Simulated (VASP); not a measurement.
# ScPb (P1) in VASP: single point with LDA

Aim: the single point of ScPb with LDA.

Program: VASP 6.6.1. These are calculated values, not measurements. Logs are shortened: lines on timing, memory, paths and dates and some standing lists are left out, and cuts for length are marked.

## 1. The structure

The typed cell holds 2 atoms: a = 3.524 Å, b = 3.827 Å, c = 3.623 Å, α = 88.66°, β = 89.36°, γ = 89.57°.

The cell was built by a generator and needn't be a form met in nature.

## 2. Single point, LDA

The input, INCAR:

```
  PREC = Accurate
  ENCUT = 520
  EDIFF = 1E-6
  ISMEAR = -1
  SIGMA = 0.1
  LREAL = F
  LASPH = T
  NELM = 100
  ALGO = Normal
  ISIF = 2
  LWAVE = F
  LCHARG = F
  GGA = CA
  NBANDS = 20
```

The input, KPOINTS:

```
Automatic mesh
0
Gamma
  5 5 5
```

The input, POSCAR:

```
ScPb
1.0
    3.5240310100      0.0137817800      0.0197188800
    0.0137817800      3.8265919600      0.0434164400
    0.0197188800      0.0434164400      3.6231010700
Pb Sc
1 1
Direct
    0.0725350000      0.8983830000      0.0418890000
    0.5024890000      0.4326470000      0.5112830000
```

Potentials or basis: VASP PAW LDA potentials, release 64 (Pb_d, Sc_sv).

Command:

```
$ cat potpaw_LDA.64/Pb_d/POTCAR potpaw_LDA.64/Sc_sv/POTCAR > POTCAR
$ mpirun -np 1 vasp_std > vasp.out
```

OUTCAR:

```text
PREC = Accurate
   ENCUT = 520
   EDIFF = 1E-6
   ISMEAR = -1
   LREAL = F
   LASPH = T
   NELM = 100
   ISIF = 2
   GGA = CA

 ion  position               nearest neighbor table
   1  0.073  0.898  0.042-   2 2.87   2 3.04   2 3.10   2 3.15   2 3.16   2 3.34   2 3.35   2 3.43

   2  0.502  0.433  0.511-   1 2.87   1 3.04   1 3.10   1 3.15   1 3.16   1 3.34   1 3.35   1 3.43

  LATTYP: Found a triclinic cell.
 ALAT       =     3.6234148513
 B/A-ratio  =     1.0561481990
 C/A-ratio  =     0.9725944369
 COS(alpha) =     0.0075751544
 COS(beta)  =     0.0110837345
 COS(gamma) =     0.0233451332

  Lattice vectors:

 A1 = (  -0.0197188800,  -0.0434164400,  -3.6231010700)
 A2 = (  -0.0137817800,  -3.8265919600,  -0.0434164400)
 A3 = (  -3.5240310100,  -0.0137817800,  -0.0197188800)

Analysis of symmetry for initial positions (statically):
=====================================================================
 Subroutine PRICEL returns:
 Original cell was already a primitive cell.

 Routine SETGRP: Setting up the symmetry group for a
 triclinic supercell.

 Subroutine GETGRP returns: Found  1 space group operations
 (whereof  1 operations were pure point group operations)
 out of a pool of  2 trial point group operations.

The static configuration has the point symmetry C_1 .

Analysis of symmetry for dynamics (positions and initial velocities):
=====================================================================
 Subroutine PRICEL returns:
 Original cell was already a primitive cell.

 Routine SETGRP: Setting up the symmetry group for a
 triclinic supercell.

 Subroutine GETGRP returns: Found  1 space group operations
 (whereof  1 operations were pure point group operations)
 out of a pool of  2 trial point group operations.

The dynamic configuration has the point symmetry C_1 .

 Subroutine INISYM returns: Found  1 space group operations
 (whereof  1 operations are pure point group operations),
 and found     1 'primitive' translations

----------------------------------------------------------------------------------------

                                     Primitive cell

  volume of cell :      48.8488

  direct lattice vectors                    reciprocal lattice vectors
     3.524031010  0.013781780  0.019718880     0.283778452 -0.001004664 -0.001532437
     0.013781780  3.826591960  0.043416440    -0.001004664  0.261368236 -0.003126567
     0.019718880  0.043416440  3.623101070    -0.001532437 -0.003126567  0.276052460

  length of vectors
     3.524113127  3.826863070  3.623414851     0.283784368  0.261388867  0.276074418

  position of ions in fractional coordinates (direct lattice)
     0.072535000  0.898383000  0.041889000
     0.502489000  0.432647000  0.511283000

  ion indices of the primitive-cell ions
   primitive index   ion index
                 1           1
                 2           2

----------------------------------------------------------------------------------------

 KPOINTS: Automatic mesh

Automatic generation of k-mesh.
 Grid dimensions read from file:
 generate k-points for:    5    5    5

 Generating k-lattice:

  Cartesian coordinates                     Fractional coordinates (reciprocal lattice)
     0.056755690 -0.000200933 -0.000306487     0.200000000  0.000000000  0.000000000
    -0.000200933  0.052273647 -0.000625313    -0.000000000  0.200000000  0.000000000
    -0.000306487 -0.000625313  0.055210492     0.000000000  0.000000000  0.200000000

  Length of vectors
     0.056756874  0.052277773  0.055214884

  Shift w.r.t. Gamma in fractional coordinates (k-lattice)
     0.000000000  0.000000000  0.000000000

 Subroutine IBZKPT returns following result:
 ===========================================

 Found     63 irreducible k-points:

 Following reciprocal coordinates:
            Coordinates               Weight
  0.000000  0.000000  0.000000      1.000000
  0.200000 -0.000000  0.000000      2.000000
  0.400000 -0.000000 -0.000000      2.000000
 -0.000000  0.200000  0.000000      2.000000
  0.200000  0.200000  0.000000      2.000000
  0.400000  0.200000  0.000000      2.000000
[... 16 lines left out ...]
 -0.200000  0.200000  0.200000      2.000000
  0.000000  0.400000  0.200000      2.000000
 [... further k-points ...]
   k-points           NKPTS =     63   k-points in BZ     NKDIM =     63   number of bands    NBANDS=     20
   number of dos      NEDOS =    301   number of ions     NIONS =      2
   total plane-waves  NPLWV =  21952
   dimension x,y,z NGX =    28 NGY =   28 NGZ =   28
   dimension x,y,z NGXF=    56 NGYF=   56 NGZF=   56
   ions per type =               1   1
   NGX,Y,Z   is equivalent  to a cutoff of  13.21, 12.16, 12.85 a.u.
   NGXF,Y,Z  is equivalent  to a cutoff of  26.42, 24.33, 25.69 a.u.
 SYSTEM =  unknown system
   PREC   = accura    normal or accurate (medium, high low for compatibility)
   ISTART =      0    job   : 0-new  1-cont  2-samecut
   ICHARG =      2    charge: 1-file 2-atom 10-const
   ISPIN  =      1    spin polarized calculation?
   LNONCOLLINEAR =      F non collinear calculations
   LSORBIT =      F    spin-orbit coupling
   LASPH  =      T    aspherical Exc in radial PAW
   ENCUT  =  520.0 eV  38.22 Ry    6.18 a.u.   6.55  7.12  6.74*2*pi/ulx,y,z
   NELM   =    100;   NELMIN=  2; NELMDL= -5     # of ELM steps
   EDIFF  = 0.1E-05   stopping-criterion for ELM
   LREAL  =      F    real-space projection
   EDIFFG = 0.1E-04   stopping-criterion for IOM
   NSW    =      0    number of steps for IOM
   IBRION =     -1    ionic relax: 0-MD 1-quasi-New 2-CG
   NFREE  =      0    steps in history (QN), initial steepest desc. (CG)
   ISIF   =      2    stress and relaxation
   ISYM   =      2    0-nonsym 1-usesym 2-fastsym
   POTIM  = 0.5000    time-step for ionic-motion
   TEBEG  =    0.0;   TEEND  =   0.0 temperature during run
   PSTRESS=    0.0 pullay stress
   NELECT =      25.0000    total number of electrons
   NUPDOWN=      -1.0000    fix difference up-down
   EMIN   =  10.00;   EMAX   =-10.00  energy-range for DOS
   EFERMI =   0.00;   METHOD = LEGACY
   ISMEAR =    -1;   SIGMA  =   0.10  broadening in eV -4-tet -1-fermi 0-gaus
   EFERMI_NEDOS =   21; number of points for ismear=-14 and -15
   IALGO  =     38    algorithm
   IMIX   =      4    mixing-type and parameters
     AMIX     =   0.40;   BMIX     =  1.00
     AMIX_MAG =   1.60;   BMIX_MAG =  1.00
  volume/ion in A,a.u.               =      24.42       164.82
  Fermi-wavevector in a.u.,A,eV,Ry     =   1.309494  2.474585 23.330918  1.714774
  Thomas-Fermi vector in A             =   2.440089
   LORBIT       =      0    0 simple, 1 ext, 2 COOP (PROOUT), +10 PAW based schemes
   GGA     = CA    functional components
   LHFCALC =     F    Hartree Fock is set to
   AEXX    =    0.0000 exact exchange contribution
   IVDW    =     0    specifies the selected vdW correction
   LEPSILON=     F    determine dielectric tensor
   LRPA    =     F    only Hartree local field effects (RPA)
 non-spin polarized calculation
  energy-cutoff  :      520.00
  volume of cell :       48.85
 maximum number of plane-waves:      1327
 NGX is ok and might be reduce to    28
   NGX = 13   NGY = 15   NGZ = 13

 number of electron      25.0000005 magnetization

 Free energy of the ion-electron system (eV)
  ---------------------------------------------------
  ext. energy  EPLUGINS =         0.00000000
  ---------------------------------------------------
  free energy    TOTEN  =       -11.58367971 eV

  energy without entropy =      -11.48780617  energy(sigma->0) =      -11.53574294

 E-fermi :   6.7421     XC(G=0): -10.8301

 val. band max:        6.7416807846   @ k =  -0.4000  -0.4000   0.2000
 cond. band min:       6.7599126649   @ k =   0.4000   0.4000   0.2000
 fundamental gap:      0.0182318804
 Fermi energy:         6.7420873369

 k-point     1 :       0.0000    0.0000    0.0000
  band No.  band energies     occupation
      1     -42.6601      2.00000
      2     -21.6591      2.00000
      3     -21.6129      2.00000
      4     -21.5741      2.00000
      5     -10.1682      2.00000
      6     -10.0846      2.00000
[... 12 lines left out ...]
     19      10.7920      0.00000
     20      15.3765      0.00000

 k-point     2 :       0.2000   -0.0000    0.0000
  band No.  band energies     occupation
      1     -42.6572      2.00000
      2     -21.6573      2.00000
      3     -21.6144      2.00000
      4     -21.6079      2.00000
      5     -10.1065      2.00000
      6     -10.0531      2.00000
[... 12 lines left out ...]
     19      12.2464      0.00000
     20      15.0722      0.00000

 k-point     3 :       0.4000   -0.0000   -0.0000
  band No.  band energies     occupation
      1     -42.6525      2.00000
      2     -21.6817      2.00000
      3     -21.6465      2.00000
      4     -21.6046      2.00000
      5     -10.0810      2.00000
      6     -10.0262      2.00000
[... 12 lines left out ...]
     19      12.6141      0.00000
     20      14.5161      0.00000

 k-point     4 :      -0.0000    0.2000    0.0000
  band No.  band energies     occupation
      1     -42.6590      2.00000
      2     -21.6774      2.00000
      3     -21.6125      2.00000
      4     -21.5733      2.00000
      5     -10.1643      2.00000
      6     -10.0426      2.00000
[... 12 lines left out ...]
     19      12.5659      0.00000
     20      15.1773      0.00000

 k-point     5 :       0.2000    0.2000    0.0000
  band No.  band energies     occupation
      1     -42.6562      2.00000
      2     -21.6734      2.00000
      3     -21.6142      2.00000
      4     -21.6066      2.00000
      5     -10.1014      2.00000
      6     -10.0134      2.00000
[... 12 lines left out ...]
     19      13.9485      0.00000
     20      15.2130      0.00000

 k-point     6 :       0.4000    0.2000    0.0000
  band No.  band energies     occupation
      1     -42.6515      2.00000
      2     -21.6806      2.00000
      3     -21.6602      2.00000
      4     -21.6032      2.00000
      5     -10.0621      2.00000
      6     -10.0475      2.00000
[... 12 lines left out ...]
     19      12.5360      0.00000
     20      14.5376      0.00000

 k-point     7 :      -0.4000    0.2000   -0.0000
  band No.  band energies     occupation
      1     -42.6515      2.00000
      2     -21.6826      2.00000
      3     -21.6585      2.00000
      4     -21.6033      2.00000
      5     -10.0618      2.00000
      6     -10.0462      2.00000
[... 12 lines left out ...]
     19      12.4928      0.00000
     20      14.6083      0.00000
[... 277 lines left out ...]
 k-point    20 :       0.2000    0.2000    0.2000
  band No.  band energies     occupation
      1     -42.6542      2.00000
      2     -21.6709      2.00000
      3     -21.6385      2.00000
      4     -21.6080      2.00000
      5     -10.0461      2.00000
      6     -10.0112      2.00000
[... 12 lines left out ...]
     19      14.6508      0.00000
     20      15.6669      0.00000

 k-point    21 :       0.4000    0.2000    0.2000
  band No.  band energies     occupation
      1     -42.6495      2.00000
      2     -21.6783      2.00000
      3     -21.6569      2.00000
      4     -21.6308      2.00000
      5     -10.0542      2.00000
      6     -10.0422      2.00000
[... 12 lines left out ...]
     19      12.6704      0.00000
     20      13.8614      0.00000

 k-point    22 :      -0.4000    0.2000    0.2000
  band No.  band energies     occupation
      1     -42.6495      2.00000
      2     -21.6790      2.00000
      3     -21.6561      2.00000
      4     -21.6311      2.00000
      5     -10.0545      2.00000
      6     -10.0419      2.00000
[... 12 lines left out ...]
     19      12.6758      0.00000
     20      14.0097      0.00000

 k-point    23 :      -0.2000    0.2000    0.2000
  band No.  band energies     occupation
      1     -42.6542      2.00000
      2     -21.6714      2.00000
      3     -21.6381      2.00000
      4     -21.6082      2.00000
      5     -10.0465      2.00000
      6     -10.0133      2.00000
[... 12 lines left out ...]
     19      14.6592      0.00000
     20      15.5953      0.00000

 k-point    24 :       0.0000    0.4000    0.2000
  band No.  band energies     occupation
      1     -42.6554      2.00000
      2     -21.7024      2.00000
      3     -21.6399      2.00000
      4     -21.5691      2.00000
      5     -10.1225      2.00000
      6     -10.0228      2.00000
[... 12 lines left out ...]
     19      12.6517      0.00000
     20      14.8572      0.00000

 [... further k-points ...]

------------------------ aborting loop because EDIFF is reached ----------------------------------------

  FORCE on cell =-STRESS in cart. coord.  units (eV):
  Direction    XX          YY          ZZ          XY          YZ          ZX
  --------------------------------------------------------------------------------------
  -------------------------------------------------------------------------------------
  Total       -0.9359762     -0.2807445     -0.7474646     -0.2557659     -0.0883064      0.3565127
  in kB      -30.6987905     -9.2080521    -24.5158562     -8.3887843     -2.8963326     11.6931469
  external PRESSURE =     -21.4742329 kB  Pullay stress =       0.0000000 kB

 VOLUME and BASIS-vectors are now :
 -----------------------------------------------------------------------------
  energy-cutoff  :      520.00
  volume of cell :       48.85
      direct lattice vectors                 reciprocal lattice vectors
     3.524031010  0.013781780  0.019718880     0.283778452 -0.001004664 -0.001532437
     0.013781780  3.826591960  0.043416440    -0.001004664  0.261368236 -0.003126567
     0.019718880  0.043416440  3.623101070    -0.001532437 -0.003126567  0.276052460

 POSITION                                       TOTAL-FORCE (eV/Angst)
 -----------------------------------------------------------------------------------
      0.26882      3.44056      0.19220        -0.532774      0.496103     -0.322999
      1.78683      1.68469      1.88112         0.532774     -0.496103      0.322999
 -----------------------------------------------------------------------------------
    total drift:                               -0.000295      0.000643     -0.000089

  FREE ENERGIE OF THE ION-ELECTRON SYSTEM (eV)
  ---------------------------------------------------
  free  energy   TOTEN  =       -11.5836797076 eV

  energy  without entropy=      -11.4878061651  energy(sigma->0) =      -11.53574294
```

Run time: 41 s. Hardware: 1 thread of AMD EPYC 7R13 (Zen 3), shared host; peak memory 0.15 GiB.

Results:

* Free energy: -11.5837 eV
* Pressure: -2.1 GPa
* Largest force: 0.796 eV/Å
* Band gap on the k mesh: none (metal or under the smearing width)

Forces on the atoms (eV/Å):
```
Pb  -0.533  0.496 -0.323
Sc   0.533 -0.496  0.323
```

Stress tensor (GPa, compression positive):
```
-3.07 -0.84  1.17
-0.84 -0.92 -0.29
 1.17 -0.29 -2.45
```
